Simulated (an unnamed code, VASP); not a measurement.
# Cross-check of Au (Au slab) between VASP and the unnamed code, part 2 of 2

Wanted: the spread between two codes on one cell, functional and k mesh.

VASP 6.6.1 and the unnamed code.

So far: The starting structure; the unnamed code: single point, PBE with D3(BJ).

## Step 3: VASP: single point, PBE with D3(BJ)

Level of this step: PBE with D3(BJ); plane waves and PAW (Au) (VASP).

The same cell, functional, mesh and smearing now go to VASP, with its own data sets and cutoff.

Lines of VASP's logs that name or quote its potential files are left out.

File INCAR:

```
SYSTEM = Au
PREC = Normal
ENCUT = 330
EDIFF = 1E-06
NELM = 120
ISMEAR = 1
SIGMA = 0.1
LREAL = Auto
ALGO = Fast
GGA = PE
IVDW = 12
NBANDS = 109
LASPH = .TRUE.
LORBIT = 11
LWAVE = .FALSE.
LCHARG = .FALSE.
KPAR = 4
IDIPOL = 3
LDIPOL = .TRUE.
DIPOL = 0.5 0.5 0.391
LVHAR = .TRUE.
LVACPOTAV = .TRUE.
NEDOS = 1500
```

File POSCAR:

```
Au
1.0
    4.7349934200      2.7337497260      0.0000000000
   -4.7349934200      2.7337497260      0.0000000000
    0.0000000000      0.0000000000     30.2305664880
Au
16
Selective dynamics
Direct
    0.0000000000      0.0000000000      0.2646328180  F F F
    0.0000000000      0.5000000000      0.2646328180  F F F
    0.5000000000      0.0000000000      0.2646328180  F F F
    0.5000000000      0.5000000000      0.2646328180  F F F
    0.1666666670      0.3333333330      0.3459597920  F F F
    0.1666666670      0.8333333330      0.3459597920  F F F
    0.6666666670      0.3333333330      0.3459597920  F F F
    0.6666666670      0.8333333330      0.3459597920  F F F
    0.3333333330      0.1666666670      0.4324559813  T T T
    0.3333333330      0.6666666670      0.4324559813  T T T
    0.8333333330      0.1666666670      0.4324559813  T T T
    0.8333333330      0.6666666670      0.4324559813  T T T
    0.0000000000      0.0000000000      0.5213097163  T T T
    0.0000000000      0.5000000000      0.5213097163  T T T
    0.5000000000      0.0000000000      0.5213097163  T T T
    0.5000000000      0.5000000000      0.5213097163  T T T
```

File KPOINTS:

```
Automatic mesh
0
Gamma
9 9 1
0 0 0
```

The projector-augmented-wave data sets are Au (PBE family, release 64).

Command:

```bash
$ mpirun -np 4 vasp_std
```

Numbers of over 12 decimals in the logs are rounded to 6 here.

Log:

```text
[banner, memory and clock lines left out]
running    4 mpi-ranks, on    1 nodes
 distrk:  each k-point on    1 cores,    4 groups
 distr:  one band on    1 cores,    1 groups

 POSCAR found type information on POSCAR Au
 POSCAR found :  1 types and      16 ions
 LDA part: xc-table for (Slater+PW92), standard interpolation
 POSCAR, INCAR and KPOINTS ok, starting setup
 FFT: planning ... GRIDC
 FFT: planning ... GRID_SOFT
 FFT: planning ... GRID
 WAVECAR not read
 entering main loop
       N       E                     dE             d eps       ncg     rms          rms(c)
DAV:   1     0.103485878217E+04    0.10349E+04   -0.61661E+04  2624   0.959E+02
DAV:   2     0.109335657452E+02   -0.10239E+04   -0.94034E+03  3155   0.242E+02
DAV:   3    -0.512161532442E+02   -0.62150E+02   -0.59841E+02  2923   0.571E+01
DAV:   4    -0.525804862008E+02   -0.13643E+01   -0.13581E+01  3248   0.862E+00
DAV:   5    -0.526158659439E+02   -0.35380E-01   -0.35335E-01  3030   0.138E+00    0.376E+01
RMM:   6    -0.484562502908E+02    0.41596E+01   -0.10638E+01  2765   0.106E+01    0.249E+01
RMM:   7    -0.530558067206E+02   -0.45996E+01   -0.58881E+00  2956   0.610E+00    0.149E+01
RMM:   8    -0.555380470647E+02   -0.24822E+01   -0.97279E+00  3149   0.621E+00    0.158E+01
RMM:   9    -0.486753254655E+02    0.68627E+01   -0.24024E+00  2957   0.360E+00    0.563E+00
RMM:  10    -0.483819939371E+02    0.29333E+00   -0.20681E-01  2945   0.115E+00    0.379E+00
RMM:  11    -0.481285649667E+02    0.25343E+00   -0.34867E-01  3006   0.167E+00    0.133E+00
RMM:  12    -0.481042598577E+02    0.24305E-01   -0.51572E-02  2962   0.467E-01    0.541E-01
RMM:  13    -0.481000417809E+02    0.42181E-02   -0.12250E-02  2993   0.276E-01    0.365E-01
RMM:  14    -0.480984135175E+02    0.16283E-02   -0.60434E-03  2983   0.179E-01    0.137E-01
RMM:  15    -0.480982279446E+02    0.18557E-03   -0.25909E-03  3045   0.112E-01    0.234E-02
RMM:  16    -0.480983228227E+02   -0.94878E-04   -0.36841E-04  3069   0.401E-02    0.194E-02
RMM:  17    -0.480984265837E+02   -0.10376E-03   -0.84425E-05  3121   0.195E-02    0.151E-02
RMM:  18    -0.480984668471E+02   -0.40263E-04   -0.19829E-05  2977   0.948E-03    0.452E-03
RMM:  19    -0.480985048141E+02   -0.37967E-04   -0.63072E-06  2329   0.517E-03    0.368E-03
RMM:  20    -0.480985220093E+02   -0.17195E-04   -0.17304E-06  1910   0.313E-03    0.114E-03
RMM:  21    -0.480985597054E+02   -0.37696E-04   -0.41303E-06  1996   0.302E-03    0.184E-03
RMM:  22    -0.480985630407E+02   -0.33352E-05   -0.25654E-07  1718   0.156E-03    0.151E-03
RMM:  23    -0.480985752703E+02   -0.12230E-04   -0.10757E-06  1845   0.196E-03    0.642E-04
RMM:  24    -0.480985761922E+02   -0.92186E-06   -0.31527E-08   873   0.680E-04
|                                                                             |
|           W    W    AA    RRRRR   N    N  II  N    N   GGGG   !!!           |
|           W    W   A  A   R    R  NN   N  II  NN   N  G    G  !!!           |
|           W    W  A    A  R    R  N N  N  II  N N  N  G       !!!           |
|           W WW W  AAAAAA  RRRRR   N  N N  II  N  N N  G  GGG   !            |
|           WW  WW  A    A  R   R   N   NN  II  N   NN  G    G                |
|           W    W  A    A  R    R  N    N  II  N    N   GGGG   !!!           |
|                                                                             |
|     Did not find any points to average over, which means that no vacuum     |
|     field-free region was found. Please increase the size of  your cell     |
|     in the dimension of the dipole correction to obtain accurate            |
|     workfunction values.                                                    |
|                                                                             |

   1 F= -.56562744E+02 E0= -.56563280E+02  d E =0.161049E-02
```

Parts of OUTCAR (step 3):

```text
ion  position               nearest neighbor table
   1  0.000  0.000  0.265-   2 2.73   3 2.73   2 2.73   3 2.73   4 2.73   4 2.73   8 2.92   5 2.92
                             6 2.92
   2  0.000  0.500  0.265-   1 2.73   4 2.73   1 2.73   4 2.73   3 2.73   3 2.73   7 2.92   6 2.92
                             5 2.92
   3  0.500  0.000  0.265-   1 2.73   4 2.73   4 2.73   1 2.73   2 2.73   2 2.73   7 2.92   6 2.92
                             8 2.92
   4  0.500  0.500  0.265-   2 2.73   3 2.73   3 2.73   2 2.73   1 2.73   1 2.73   8 2.92   5 2.92
                             7 2.92
   5  0.167  0.333  0.346-   6 2.73   7 2.73   6 2.73   7 2.73   8 2.73   8 2.73   1 2.92   4 2.92
                             2 2.92   9 3.05  11 3.05  10 3.05
   6  0.167  0.833  0.346-   5 2.73   8 2.73   5 2.73   8 2.73   7 2.73   7 2.73   2 2.92   3 2.92
                             1 2.92  10 3.05  12 3.05   9 3.05
   7  0.667  0.333  0.346-   5 2.73   8 2.73   8 2.73   5 2.73   6 2.73   6 2.73   2 2.92   3 2.92
                             4 2.92  11 3.05  12 3.05   9 3.05
   8  0.667  0.833  0.346-   6 2.73   7 2.73   7 2.73   6 2.73   5 2.73   5 2.73   1 2.92   4 2.92
                             3 2.92  12 3.05  10 3.05  11 3.05
   9  0.333  0.167  0.432-  10 2.73  11 2.73  10 2.73  11 2.73  12 2.73  12 2.73   5 3.05   6 3.05
                             7 3.05  16 3.12  13 3.12  15 3.12
  10  0.333  0.667  0.432-   9 2.73  12 2.73   9 2.73  12 2.73  11 2.73  11 2.73   6 3.05   5 3.05
                             8 3.05  15 3.12  14 3.12  16 3.12
  11  0.833  0.167  0.432-   9 2.73  12 2.73  12 2.73   9 2.73  10 2.73  10 2.73   7 3.05   5 3.05
                             8 3.05  15 3.12  14 3.12  13 3.12
  12  0.833  0.667  0.432-  10 2.73  11 2.73  11 2.73  10 2.73   9 2.73   9 2.73   8 3.05   7 3.05
                             6 3.05  16 3.12  13 3.12  14 3.12
  13  0.000  0.000  0.521-  14 2.73  15 2.73  14 2.73  15 2.73  16 2.73  16 2.73   9 3.12  12 3.12
                            11 3.12
  14  0.000  0.500  0.521-  13 2.73  16 2.73  13 2.73  16 2.73  15 2.73  15 2.73  10 3.12  11 3.12
                            12 3.12
  15  0.500  0.000  0.521-  13 2.73  16 2.73  16 2.73  13 2.73  14 2.73  14 2.73  10 3.12  11 3.12
                             9 3.12
  16  0.500  0.500  0.521-  14 2.73  15 2.73  15 2.73  14 2.73  13 2.73  13 2.73   9 3.12  12 3.12
                            10 3.12

  LATTYP: Found a hexagonal cell.
 ALAT       =     5.4674994515
 C/A-ratio  =     5.5291393728

 Subroutine GETGRP returns: Found  6 space group operations
 (whereof  6 operations were pure point group operations)

The static configuration has the point symmetry C_3v.

 Found     12 irreducible k-points:

   k-points           NKPTS =     12   k-points in BZ     NKDIM =     12   number of bands    NBANDS=    109

   dimension x,y,z NGX =    24 NGY =   24 NGZ =  140
   dimension x,y,z NGXF=    48 NGYF=   48 NGZF=  280

   ENCUT  =  330.0 eV  24.25 Ry    4.92 a.u.   8.10  8.10 44.78*2*pi/ulx,y,z

   NELECT =     176.0000    total number of electrons

 k-points in reciprocal lattice and weights: Automatic mesh
   0.00000000  0.00000000  0.00000000       0.012
   0.11111111  0.00000000  0.00000000       0.074
   0.22222222  0.00000000  0.00000000       0.074
   0.33333333 -0.00000000  0.00000000       0.074
   0.44444444  0.00000000  0.00000000       0.074
   0.11111111  0.11111111  0.00000000       0.074
   0.22222222  0.11111111  0.00000000       0.148
   0.33333333  0.11111111  0.00000000       0.148
   0.44444444  0.11111111  0.00000000       0.074
   0.22222222  0.22222222  0.00000000       0.074
   0.33333333  0.22222222  0.00000000       0.148
   0.33333333  0.33333333  0.00000000       0.025

 dipolmoment           0.000000      0.000000      0.019415 electrons x Angstroem

 average (electrostatic) potential at core
       1 -73.6610       2 -73.6610       3 -73.6610       4 -73.6610       5 -73.9565
       6 -73.9565       7 -73.9565       8 -73.9565       9 -73.8301      10 -73.8301
      11 -73.8301      12 -73.8301      13 -73.4277      14 -73.4277      15 -73.4277
      16 -73.4277

 E-fermi :  -0.2649

 k-point     1 :       0.0000    0.0000    0.0000
  band No.  band energies     occupation
    ...
     81      -1.3654      2.00000
     82      -1.1476      2.00000
     83      -1.1476      2.00000
     84      -1.1476      2.00000
     85      -0.6955      2.00000
     86      -0.0486     -0.00909
     87      -0.0486     -0.00909
     88      -0.0486     -0.00909
     89       1.0569     -0.00000
     90       1.0569     -0.00000
    ...

 k-point     2 :       0.1111    0.0000    0.0000
  band No.  band energies     occupation
    ...
     82      -1.4616      2.00000
     83      -1.4616      2.00000
     84      -1.2776      2.00000
     85      -0.8743      2.00000
     86      -0.3089      1.67033
     87      -0.1991      0.11075
     88       0.1400     -0.00000
     89       0.1400     -0.00000
     90       0.7203     -0.00000
     91       0.8541     -0.00000
    ...

 k-point     3 :       0.2222    0.0000    0.0000
  band No.  band energies     occupation
    ...
     83      -1.8457      2.00000
     84      -1.7035      2.00000
     85      -1.6341      2.00000
     86      -1.1544      2.00000
     87      -0.4157      2.05462
     88       0.3460     -0.00000
     89       0.3460     -0.00000
     90       0.4841     -0.00000
     91       0.8724     -0.00000
     92       0.8724     -0.00000
    ...

 Edisp (eV)   -8.46417

  Total      18.82982    18.82982     1.41842     0.00000     0.00000     0.00000
  in kB      38.54805    38.54805     2.90376     0.00000     0.00000     0.00000
  external pressure =       26.67 kB  Pullay stress =        0.00 kB

  energy-cutoff  :      330.00
  volume of cell :      782.63
      direct lattice vectors                 reciprocal lattice vectors
     4.734993420  2.733749726  0.000000000     0.105596768  0.182898967  0.000000000
    -4.734993420  2.733749726  0.000000000    -0.105596768  0.182898967  0.000000000
     0.000000000  0.000000000 30.230566488     0.000000000  0.000000000  0.033079102

 POSITION                                       TOTAL-FORCE (eV/Angst)
 -----------------------------------------------------------------------------------
      0.00000      0.00000      8.00000        -0.000000     -0.000000     -0.566200
     -2.36750      1.36687      8.00000        -0.000000      0.000000     -0.566200
      2.36750      1.36687      8.00000         0.000000      0.000000     -0.566200
      0.00000      2.73375      8.00000        -0.000000      0.000000     -0.566200
     -0.78917      1.36687     10.45856        -0.000000     -0.000000      0.738213
     -3.15666      2.73375     10.45856        -0.000000     -0.000000      0.738213
      1.57833      2.73375     10.45856        -0.000000     -0.000000      0.738213
     -0.78917      4.10062     10.45856        -0.000000     -0.000000      0.738213
      0.78917      1.36687     13.07339        -0.000000      0.000000     -0.118861
     -1.57833      2.73375     13.07339        -0.000000     -0.000000     -0.118861
      3.15666      2.73375     13.07339        -0.000000     -0.000000     -0.118861
      0.78917      4.10062     13.07339         0.000000     -0.000000     -0.118861
      0.00000      0.00000     15.75949         0.000000      0.000000     -0.053152
     -2.36750      1.36687     15.75949         0.000000     -0.000000     -0.053152
      2.36750      1.36687     15.75949         0.000000      0.000000     -0.053152
      0.00000      2.73375     15.75949         0.000000     -0.000000     -0.053152
 -----------------------------------------------------------------------------------
    total drift:                                0.000000      0.000000      0.005016

  FREE ENERGIE OF THE ION-ELECTRON SYSTEM (eV)
  ---------------------------------------------------
  free  energy   TOTEN  =       -56.5627436554 eV

  energy  without entropy=      -56.5643541406  energy(sigma->0) =      -56.56328048

 vacuum level on the upper side and lower side of the slab         5.191         5.055

 total charge
# of ion       s       p       d       tot
------------------------------------------
    1        0.602   0.349   8.757   9.708
    2        0.602   0.349   8.757   9.708
    3        0.602   0.349   8.757   9.708
    4        0.602   0.349   8.757   9.708
    5        0.568   0.387   8.783   9.738
    6        0.568   0.387   8.783   9.738
    7        0.568   0.387   8.783   9.738
    8        0.568   0.387   8.783   9.738
    9        0.572   0.363   8.767   9.702
   10        0.572   0.363   8.767   9.702
   11        0.572   0.363   8.767   9.702
   12        0.572   0.363   8.767   9.702
   13        0.605   0.321   8.745   9.671
   14        0.605   0.321   8.745   9.671
   15        0.605   0.321   8.745   9.671
   16        0.605   0.321   8.745   9.671
--------------------------------------------------
tot          9.388   5.681 140.210 155.279

[... 3 further parts left out ...]
```

Dispersion corrections of this kind ignore metallic screening and tend to overbind metals.

## Step 4: Side by side

Known differences besides the PAW data sets themselves: the data sets hold 304 valence electrons in the unnamed code (default PAW (the set named soft_2) files) and 176 in VASP; the cutoff is 420 eV in the unnamed code and 330 eV in VASP (PREC = Normal, projectors in real space). Total energies have different zeros and are not compared.

The two programs side by side:

```csv
quantity,unnamed code,VASP,difference
"work function, lower of the two faces (eV)",5.32,5.32,0.00
"work function, higher of the two faces (eV)",5.45,5.46,0.00
```

Forces on 10 of the 16 atoms, picked by the larger force of the two programs (eV/Å; atoms numbered as in POSCAR):

```csv
atom,"unnamed code x, y, z","VASP x, y, z"
Au1,"0.000, 0.000, -0.571","0.000, 0.000, -0.566"
Au2,"0.000, 0.000, -0.571","0.000, 0.000, -0.566"
Au3,"0.000, 0.000, -0.571","0.000, 0.000, -0.566"
Au4,"0.000, 0.000, -0.571","0.000, 0.000, -0.566"
Au5,"0.000, 0.000, 0.746","0.000, 0.000, 0.738"
Au6,"0.000, 0.000, 0.746","0.000, 0.000, 0.738"
Au7,"0.000, 0.000, 0.746","0.000, 0.000, 0.738"
Au8,"0.000, 0.000, 0.746","0.000, 0.000, 0.738"
Au9,"0.000, 0.000, -0.130","0.000, 0.000, -0.119"
Au10,"0.000, 0.000, -0.130","0.000, 0.000, -0.119"
```

The forces differ by 4.9 meV/Å r.m.s., which is 1.8 % of the r.m.s. force of 0.27 eV/Å (both taken over all components, held atoms included).

## Step 5: Outcome

```json
{
 "r.m.s. force difference (single point, PBE with D3(BJ))": "1.8 % of the r.m.s. force"
}
```

The r.m.s. force difference is 1.8 % of the r.m.s. force (single point, PBE with D3(BJ)), within the 3 % picked in this series as the mark of a large difference. Differences of this kind measure data sets and numerical settings, not the functional's error against experiment.

[Lines on the potential files, build, host, timing and source positions are cut from VASP's logs without a mark.]

[Logs are printed without paths, hosts, clocks, repeated set-up lines and the standing remarks that a program may print on its own settings, such as how far it seeks lower states.]

[Hosts, paths, dates, database ids (printed as entryN), source tags and the programs' standing remarks are cut or masked in the printed files.]
